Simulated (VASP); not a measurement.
# BaNa4O3 (I4/mmm) in VASP: single point with PBE

Aim: the single point of BaNa4O3 with PBE.

Program: VASP 6.6.1. These are calculated values, not measurements. Logs are shortened: lines on timing, memory, paths and dates and some standing lists are left out, and cuts for length are marked.

### Step 1. The cell of the first run

It takes space group I4/mmm (No. 139, tetragonal). Conventional cell: a = 6.874 Å, b = 6.874 Å, c = 5.912 Å, α = 90.00°, β = 90.00°, γ = 90.00°. Within 2.7 Å of Na (site symmetry m2m) lie 1 O at 2.04 Å. Within 3.8 Å of Ba (site symmetry 4/mmm) lie 12 Na at 2.82 to 3.59 Å and 10 O at 2.96 to 3.74 Å. Within 3.8 Å of O (site symmetry -4m2) lie 8 Na at 2.87 Å and 6 O at 2.96 to 3.74 Å and 4 Ba at 3.74 Å. O (site symmetry 4/mmm) has 4 Na at 2.04 Å within 2.7 Å.

The cell was generated, and may not be a known phase.

### Step 2. Single point, PBE

Input file INCAR:

```
  ALGO = Normal
  EDIFF = 1E-6
  ENCUT = 600
  GGA = PE
  GGA_COMPAT = F
  ISIF = 2
  ISMEAR = 0
  LASPH = T
  LCHARG = F
  LREAL = F
  LWAVE = F
  NBANDS = 38
  NELM = 120
  PREC = Accurate
  SIGMA = 0.15
```

Input file KPOINTS:

```
k-points
0
Gamma
  3 3 3
```

Input file POSCAR:

```
BaNa4O3
1.0
   -3.4369713713      3.4369713713      2.9558245083
    3.4369713713     -3.4369713713      2.9558245083
    3.4369713713      3.4369713713     -2.9558245083
Na Ba O
4 1 3
Direct
    0.7899543525      0.7899543525      0.5799087050
    0.2100456475      0.2100456475      0.4200912950
    0.7899543525      0.2100456475      0.0000000000
    0.2100456475      0.7899543525      0.0000000000
    0.5000000000      0.5000000000      0.0000000000
    0.7500000000      0.2500000000      0.5000000000
    0.2500000000      0.7500000000      0.5000000000
    0.0000000000      0.0000000000      0.0000000000
```

Potentials or basis: VASP PAW PBE potentials, release 64 (Na_pv, Ba_sv, O).

The run is started by

```sh
cat potpaw_PBE.64/Na_pv/POTCAR potpaw_PBE.64/Ba_sv/POTCAR potpaw_PBE.64/O/POTCAR > POTCAR
mpirun -np 1 vasp_std > vasp.out
```

OUTCAR:

```text
EDIFF = 1E-6
   ENCUT = 600
   GGA = PE
   ISIF = 2
   ISMEAR = 0
   LASPH = T
   LREAL = F
   NELM = 120
   PREC = Accurate

 ion  position               nearest neighbor table
   1  0.790  0.790  0.580-   8 2.04   5 2.82   5 3.59   5 3.59
   2  0.210  0.210  0.420-   8 2.04   5 2.82   5 3.59   5 3.59
   3  0.790  0.210  0.000-   8 2.04   5 2.82   5 3.59   5 3.59
   4  0.210  0.790  0.000-   8 2.04   5 2.82   5 3.59   5 3.59
   5  0.500  0.500  0.000-   3 2.82   4 2.82   1 2.82   2 2.82   8 2.96   8 2.96   2 3.59   1 3.59
                             1 3.59   2 3.59   4 3.59   3 3.59   3 3.59   4 3.59
   6  0.750  0.250  0.500-
   7  0.250  0.750  0.500-
   8  0.000  0.000  0.000-   1 2.04   2 2.04   3 2.04   4 2.04   5 2.96   5 2.96

  LATTYP: Found a body centered tetragonal cell.
 ALAT       =     6.8739427426
 C/A-ratio  =     0.8600084752

  Lattice vectors:

 A1 = (  -3.4369713713,   3.4369713713,   2.9558245083)
 A2 = (   3.4369713713,  -3.4369713713,   2.9558245083)
 A3 = (   3.4369713713,   3.4369713713,  -2.9558245083)

Analysis of symmetry for initial positions (statically):
=====================================================================
 Subroutine PRICEL returns:
 Original cell was already a primitive cell.

 Routine SETGRP: Setting up the symmetry group for a
 body centered tetragonal supercell.

 Subroutine GETGRP returns: Found 16 space group operations
 (whereof 16 operations were pure point group operations)
 out of a pool of 16 trial point group operations.

The static configuration has the point symmetry D_4h.

Analysis of symmetry for dynamics (positions and initial velocities):
=====================================================================
 Subroutine PRICEL returns:
 Original cell was already a primitive cell.

 Routine SETGRP: Setting up the symmetry group for a
 body centered tetragonal supercell.

 Subroutine GETGRP returns: Found 16 space group operations
 (whereof 16 operations were pure point group operations)
 out of a pool of 16 trial point group operations.

The dynamic configuration has the point symmetry D_4h.

 Subroutine INISYM returns: Found 16 space group operations
 (whereof 16 operations are pure point group operations),
 and found     1 'primitive' translations

----------------------------------------------------------------------------------------

                                     Primitive cell

  volume of cell :     139.6659

  direct lattice vectors                    reciprocal lattice vectors
    -3.436971371  3.436971371  2.955824508     0.000000000  0.145476917  0.169157539
     3.436971371 -3.436971371  2.955824508     0.145476917  0.000000000  0.169157539
     3.436971371  3.436971371 -2.955824508     0.145476917  0.145476917  0.000000000

  length of vectors
     5.688799780  5.688799780  5.688799780     0.223109405  0.223109405  0.205735429

  position of ions in fractional coordinates (direct lattice)
     0.789954352  0.789954352  0.579908705
     0.210045648  0.210045648  0.420091295
     0.789954352  0.210045648  0.000000000
     0.210045648  0.789954352  0.000000000
     0.500000000  0.500000000  0.000000000
     0.750000000  0.250000000  0.500000000
     0.250000000  0.750000000  0.500000000
     0.000000000  0.000000000  0.000000000

  ion indices of the primitive-cell ions
   primitive index   ion index
                 1           1
                 2           2
                 3           3
                 4           4
                 5           5
                 6           6
                 7           7
                 8           8

----------------------------------------------------------------------------------------

 KPOINTS: k-points

Automatic generation of k-mesh.
 Grid dimensions read from file:
 generate k-points for:    3    3    3

 Generating k-lattice:

  Cartesian coordinates                     Fractional coordinates (reciprocal lattice)
     0.000000000  0.048492306  0.056385846     0.333333333 -0.000000000  0.000000000
     0.048492306  0.000000000  0.056385846    -0.000000000  0.333333333  0.000000000
     0.048492306  0.048492306  0.000000000     0.000000000  0.000000000  0.333333333

  Length of vectors
     0.074369802  0.074369802  0.068578476

  Shift w.r.t. Gamma in fractional coordinates (k-lattice)
     0.000000000  0.000000000  0.000000000

 Subroutine IBZKPT returns following result:
 ===========================================

 Found      6 irreducible k-points:

 Following reciprocal coordinates:
            Coordinates               Weight
  0.000000  0.000000  0.000000      1.000000
  0.333333 -0.000000  0.000000      8.000000
  0.333333  0.333333  0.000000      8.000000
 -0.333333  0.333333  0.000000      4.000000
 -0.333333  0.333333  0.333333      4.000000
 -0.333333 -0.333333  0.333333      2.000000
   k-points           NKPTS =      6   k-points in BZ     NKDIM =      6   number of bands    NBANDS=     38
   number of dos      NEDOS =    301   number of ions     NIONS =      8
   total plane-waves  NPLWV = 110592
   dimension x,y,z NGX =    48 NGY =   48 NGZ =   48
   dimension x,y,z NGXF=    96 NGYF=   96 NGZF=   96
   ions per type =               4   1   3
   NGX,Y,Z   is equivalent  to a cutoff of  14.03, 14.03, 14.03 a.u.
   NGXF,Y,Z  is equivalent  to a cutoff of  28.05, 28.05, 28.05 a.u.
 SYSTEM =  unknown system
   PREC   = accura    normal or accurate (medium, high low for compatibility)
   ISTART =      0    job   : 0-new  1-cont  2-samecut
   ICHARG =      2    charge: 1-file 2-atom 10-const
   ISPIN  =      1    spin polarized calculation?
   LNONCOLLINEAR =      F non collinear calculations
   LSORBIT =      F    spin-orbit coupling
   LASPH  =      T    aspherical Exc in radial PAW
   ENCUT  =  600.0 eV  44.10 Ry    6.64 a.u.  11.36 11.36 11.36*2*pi/ulx,y,z
   NELM   =    120;   NELMIN=  2; NELMDL= -5     # of ELM steps
   EDIFF  = 0.1E-05   stopping-criterion for ELM
   LREAL  =      F    real-space projection
   EDIFFG = 0.1E-04   stopping-criterion for IOM
   NSW    =      0    number of steps for IOM
   IBRION =     -1    ionic relax: 0-MD 1-quasi-New 2-CG
   NFREE  =      0    steps in history (QN), initial steepest desc. (CG)
   ISIF   =      2    stress and relaxation
   ISYM   =      2    0-nonsym 1-usesym 2-fastsym
   POTIM  = 0.5000    time-step for ionic-motion
   TEBEG  =    0.0;   TEEND  =   0.0 temperature during run
   PSTRESS=    0.0 pullay stress
   NELECT =      56.0000    total number of electrons
   NUPDOWN=      -1.0000    fix difference up-down
   EMIN   =  10.00;   EMAX   =-10.00  energy-range for DOS
   EFERMI =   0.00;   METHOD = LEGACY
   ISMEAR =     0;   SIGMA  =   0.15  broadening in eV -4-tet -1-fermi 0-gaus
   EFERMI_NEDOS =   21; number of points for ismear=-14 and -15
   IALGO  =     38    algorithm
   IMIX   =      4    mixing-type and parameters
     AMIX     =   0.40;   BMIX     =  1.00
     AMIX_MAG =   1.60;   BMIX_MAG =  1.00
  volume/ion in A,a.u.               =      17.46       117.81
  Fermi-wavevector in a.u.,A,eV,Ry     =   1.207186  2.281250 19.827728  1.457297
  Thomas-Fermi vector in A             =   2.342831
   LORBIT       =      0    0 simple, 1 ext, 2 COOP (PROOUT), +10 PAW based schemes
   GGA     = PE    functional components
   LHFCALC =     F    Hartree Fock is set to
   AEXX    =    0.0000 exact exchange contribution
   IVDW    =     0    specifies the selected vdW correction
   LEPSILON=     F    determine dielectric tensor
   LRPA    =     F    only Hartree local field effects (RPA)
 non-spin polarized calculation
 Gauss-broadening in eV      SIGMA  =   0.15
  energy-cutoff  :      600.00
  volume of cell :      139.67
 maximum number of plane-waves:      4679
 NGX is ok and might be reduce to    48
   NGX = 23   NGY = 23   NGZ = 23

 number of electron      56.0000006 magnetization

 Free energy of the ion-electron system (eV)
  ---------------------------------------------------
  ext. energy  EPLUGINS =         0.00000000
  ---------------------------------------------------
  free energy    TOTEN  =       -26.91921043 eV

  energy without entropy =      -26.89768011  energy(sigma->0) =      -26.90844527

 E-fermi :   2.7872     XC(G=0):  -8.9259

 val. band max:        2.7548498699   @ k =   0.0000   0.0000   0.0000
 cond. band min:       3.3654289425   @ k =   0.3333  -0.0000   0.0000
 fundamental gap:      0.6105790726
 Fermi energy:         2.7872424594

 k-point     1 :       0.0000    0.0000    0.0000
  band No.  band energies     occupation
      1     -27.4870      2.00000
      2     -22.0266      2.00000
      3     -21.9161      2.00000
      4     -21.9161      2.00000
      5     -21.8998      2.00000
      6     -21.8998      2.00000
[... 30 lines left out ...]
     37       9.9093      0.00000
     38      10.3760      0.00000

 k-point     2 :       0.3333   -0.0000    0.0000
  band No.  band energies     occupation
      1     -27.4883      2.00000
      2     -22.0520      2.00000
      3     -21.9060      2.00000
      4     -21.8932      2.00000
      5     -21.8652      2.00000
      6     -21.8627      2.00000
[... 30 lines left out ...]
     37       9.1474      0.00000
     38      10.1368      0.00000

 k-point     3 :       0.3333    0.3333    0.0000
  band No.  band energies     occupation
      1     -27.4893      2.00000
      2     -22.0479      2.00000
      3     -21.9070      2.00000
      4     -21.9000      2.00000
      5     -21.8769      2.00000
      6     -21.8603      2.00000
[... 30 lines left out ...]
     37       8.0953      0.00000
     38      10.0586      0.00000

 k-point     4 :      -0.3333    0.3333    0.0000
  band No.  band energies     occupation
      1     -27.4888      2.00000
      2     -22.0468      2.00000
      3     -21.9128      2.00000
      4     -21.9022      2.00000
      5     -21.9004      2.00000
      6     -21.8882      2.00000
[... 30 lines left out ...]
     37       9.3777      0.00000
     38      10.1132      0.00000

 k-point     5 :      -0.3333    0.3333    0.3333
  band No.  band energies     occupation
      1     -27.4911      2.00000
      2     -22.0465      2.00000
      3     -21.9155      2.00000
      4     -21.8945      2.00000
      5     -21.8886      2.00000
      6     -21.8799      2.00000
[... 30 lines left out ...]
     37       7.3738      0.00000
     38       8.9793      0.00000

 k-point     6 :      -0.3333   -0.3333    0.3333
  band No.  band energies     occupation
      1     -27.4906      2.00000
      2     -22.0234      2.00000
      3     -21.9092      2.00000
      4     -21.9092      2.00000
      5     -21.8856      2.00000
      6     -21.8602      2.00000
[... 30 lines left out ...]
     37       7.1624      0.00000
     38       8.5493      0.00000

------------------------ aborting loop because EDIFF is reached ----------------------------------------

  FORCE on cell =-STRESS in cart. coord.  units (eV):
  Direction    XX          YY          ZZ          XY          YZ          ZX
  --------------------------------------------------------------------------------------
  -------------------------------------------------------------------------------------
  Total        0.6502645      0.6502645      0.8632823      0.0000000      0.0000000      0.0000000
  in kB        7.4595079      7.4595079      9.9031404      0.0000000      0.0000000      0.0000000
  external PRESSURE =       8.2740521 kB  Pullay stress =       0.0000000 kB

 VOLUME and BASIS-vectors are now :
 -----------------------------------------------------------------------------
  energy-cutoff  :      600.00
  volume of cell :      139.67
      direct lattice vectors                 reciprocal lattice vectors
    -3.436971371  3.436971371  2.955824508     0.000000000  0.145476917  0.169157539
     3.436971371 -3.436971371  2.955824508     0.145476917  0.000000000  0.169157539
     3.436971371  3.436971371 -2.955824508     0.145476917  0.145476917  0.000000000

 POSITION                                       TOTAL-FORCE (eV/Angst)
 -----------------------------------------------------------------------------------
      1.99313      1.99313      2.95582        -0.027531     -0.027531     -0.000000
      1.44384      1.44384      0.00000         0.027531      0.027531      0.000000
     -1.99313      1.99313      2.95582         0.027531     -0.027531      0.000000
      1.99313     -1.99313      2.95582        -0.027531      0.027531      0.000000
      0.00000      0.00000      2.95582         0.000000      0.000000      0.000000
      0.00000      3.43697      1.47791         0.000000      0.000000      0.000000
      3.43697      0.00000      1.47791         0.000000      0.000000      0.000000
      0.00000      0.00000      0.00000         0.000000     -0.000000      0.000000
 -----------------------------------------------------------------------------------
    total drift:                               -0.000000     -0.000000      0.000000

  FREE ENERGIE OF THE ION-ELECTRON SYSTEM (eV)
  ---------------------------------------------------
  free  energy   TOTEN  =       -26.9192104273 eV

  energy  without entropy=      -26.8976801070  energy(sigma->0) =      -26.90844527
```

Run time: 39 s. Hardware: 1 thread of Intel Xeon 8481C, shared host; peak memory 0.33 GiB.

Results:

```yaml
Free_energy: -26.9192 eV
Pressure: 0.8 GPa
Largest_force: 0.039 eV/Å
Band_gap_on_the_k_mesh: 0.01 eV (least direct gap 0.71 eV)
```

Forces on the atoms (eV/Å):
```
Na  -0.028 -0.028  0.000
Na   0.028  0.028  0.000
Na   0.028 -0.028  0.000
Na  -0.028  0.028  0.000
Ba   0.000  0.000  0.000
O    0.000  0.000  0.000
O    0.000  0.000  0.000
O    0.000  0.000  0.000
```

Levels at points of the mesh, in eV from the valence-band top:
```tsv
k point	band 26	band 27	band 28	band 29	band 30	band 31
(0.00, 0.00, 0.00)	-1.83	-1.83	-0.70	0.01	0.06	1.63
```

Caveat: the k points lie up to 0.47 Å⁻¹ apart; semilocal functionals underestimate gaps, and a narrow one can read as zero; spin-orbit coupling is left out, which moves the levels of the heavy elements.

The gap in the log of VASP goes by the Fermi energy; the results here count the filled bands.